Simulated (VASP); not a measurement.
Calculation: vdW-DF-cx, VASP's PBE PAW potentials (set 64) (plane waves; VASP).

A VASP calculation is set up with these files.

**INCAR**
```
ISIF=2   # forces and stress, cell fixed
LASPH=.TRUE.   # aspherical one-centre terms
EDIFF=1E-7   # SCF stop (eV)
GGA=CX
PREC=Accurate
LWAVE=.FALSE.
ALGO=Normal   # blocked Davidson
NELM=100   # most electronic steps
AGGAC=0.0
ENCUT=520   # plane-wave cut-off (eV)
SIGMA=0.1   # width (eV)
LCHARG=.FALSE.
SYSTEM=HgS
ISMEAR=1   # Methfessel-Paxton
LUSE_VDW=.TRUE.
LREAL=.FALSE.
LMAXMIX=6   # l cut-off of mixed one-centre charges
```

File KPOINTS:
```
Automatic mesh
0
Gamma
11 11 11
0 0 0
```

File POSCAR:
```
HgS
1
    0.0000000000     2.9577339118     2.9577339118
    2.9577339118     0.0000000000     2.9577339118
    2.9577339118     2.9577339118     0.0000000000
Hg S
1 1
Direct
  0.0000000000   0.0000000000   0.0000000000
  0.2500000000   0.2500000000   0.2500000000
```

POTCAR, in this order: Hg S (PBE.64 set). Program: vasp_std.

Output of the run:

File OSZICAR:
```
       N       E                     dE             d eps       ncg     rms          rms(c)
DAV:   1     0.121885942691E+03    0.12189E+03   -0.88236E+03  1456   0.125E+03
DAV:   2     0.423354060408E+01   -0.11765E+03   -0.11134E+03  1656   0.290E+02
DAV:   3    -0.837635522257E+00   -0.50712E+01   -0.50359E+01  1771   0.622E+01
DAV:   4    -0.878337982152E+00   -0.40702E-01   -0.40693E-01  1646   0.579E+00
DAV:   5    -0.878947808175E+00   -0.60983E-03   -0.60982E-03  1761   0.707E-01    0.101E+01
DAV:   6    -0.475619332702E+00    0.40333E+00   -0.88156E-01  2174   0.148E+01    0.770E+00
DAV:   7    -0.469202005175E+00    0.64173E-02   -0.16339E-01  1481   0.342E+00    0.351E+00
DAV:   8    -0.466970600107E+00    0.22314E-02   -0.19670E-02  1611   0.209E+00    0.274E-01
DAV:   9    -0.466635338063E+00    0.33526E-03   -0.29383E-03  1686   0.926E-01    0.866E-02
DAV:  10    -0.466647614640E+00   -0.12277E-04   -0.24987E-04  1566   0.215E-01    0.639E-02
DAV:  11    -0.466650557717E+00   -0.29431E-05   -0.19219E-05  1706   0.363E-02    0.693E-02
DAV:  12    -0.466655471681E+00   -0.49140E-05   -0.47368E-06  1626   0.163E-02    0.844E-02
DAV:  13    -0.466778063763E+00   -0.12259E-03   -0.36499E-04  1471   0.116E-01    0.399E-01
DAV:  14    -0.466698762919E+00    0.79301E-04   -0.64663E-05  1476   0.763E-02    0.216E-01
DAV:  15    -0.466670359641E+00    0.28403E-04   -0.65801E-05  1471   0.508E-02    0.442E-02
DAV:  16    -0.466669084139E+00    0.12755E-05   -0.31303E-06  1696   0.121E-02    0.137E-02
DAV:  17    -0.466668857384E+00    0.22675E-06   -0.72101E-07  1476   0.570E-03    0.462E-03
DAV:  18    -0.466668914499E+00   -0.57114E-07   -0.12658E-07  1125   0.318E-03
   1 F= -.46666891E+00 E0= -.46671441E+00  d E =0.136494E-03
```

**OUTCAR**
```
------------------------ aborting loop because EDIFF is reached ----------------------------------------
  FORCE on cell =-STRESS in cart. coord.  units (eV):
  Direction    XX          YY          ZZ          XY          YZ          ZX
  --------------------------------------------------------------------------------------
  Total       -0.0034441     -0.0034441     -0.0034441      0.0000000      0.0000000      0.0000000
  in kB       -0.1066301     -0.1066301     -0.1066301      0.0000000      0.0000000      0.0000000
  external PRESSURE =      -0.1066301 kB  Pullay stress =       0.0000000 kB
  volume of cell :       51.75
      direct lattice vectors                 reciprocal lattice vectors
     0.000000000  2.957733912  2.957733912    -0.169048337  0.169048337  0.169048337
     2.957733912  0.000000000  2.957733912     0.169048337 -0.169048337  0.169048337
     2.957733912  2.957733912  0.000000000     0.169048337  0.169048337 -0.169048337
  FREE ENERGIE OF THE ION-ELECTRON SYSTEM (eV)
  ---------------------------------------------------
  free  energy   TOTEN  =        -0.4666689145 eV

  energy  without entropy=       -0.4668054082  energy(sigma->0) =       -0.46671441
```
(Selected blocks of OUTCAR.)

OUTCAR:
```
 val. band max:        1.7131760320   @ k =   0.0000   0.0000   0.0000

 cond. band min:       2.2126652295   @ k =   0.0909   0.0000   0.0000


 Fermi energy:         1.7164444998

 k-point     1 :       0.0000    0.0000    0.0000
  band No.  band energies     occupation
      1     -11.3151      2.00000
      2      -5.1919      2.00000
      3      -5.1919      2.00000
      4      -5.1919      2.00000
      5      -4.3479      2.00000
      6      -4.3479      2.00000
      7       1.1374      2.00000
      8       1.7132      1.05529
      9       1.7132      1.05529
     10       1.7132      1.05529
     11       7.7197      0.00000
     12       7.7197      0.00000
     13       7.7197      0.00000

 k-point     2 :       0.0909    0.0000    0.0000
  band No.  band energies     occupation
      1     -11.2761      2.00000
      2      -5.1798      2.00000
      3      -5.1728      2.00000
      4      -5.1728      2.00000
      5      -4.3495      2.00000
      6      -4.3495      2.00000
      7       0.5152      2.00000
      8       1.6344      1.98997
      9       1.6344      1.98997
     10       2.2127     -0.00000
     11       7.4583      0.00000
     12       7.8310      0.00000
     13       7.8310      0.00000

 k-point     3 :       0.1818    0.0000    0.0000
  band No.  band energies     occupation
      1     -11.1697      2.00000
      2      -5.1238      2.00000
      3      -5.1238      2.00000
      4      -5.1232      2.00000
      5      -4.3496      2.00000
      6      -4.3496      2.00000
      7      -0.4341      2.00000
      8       1.4299      2.00039
      9       1.4299      2.00039
     10       2.7620     -0.00000
     11       7.1811      0.00000
     12       8.0915      0.00000
     13       8.0915      0.00000

 k-point     4 :       0.2727    0.0000    0.0000
  band No.  band energies     occupation
      1     -11.0267      2.00000
      2      -5.0661      2.00000
      3      -5.0661      2.00000
...
```

Unless said otherwise, spin-orbit coupling is left out, though it shifts the bands of the heavy elements here.

The compound is HgS in the zinc blende structure, metacinnabar; cinnabar is the stable form. It was relaxed first.
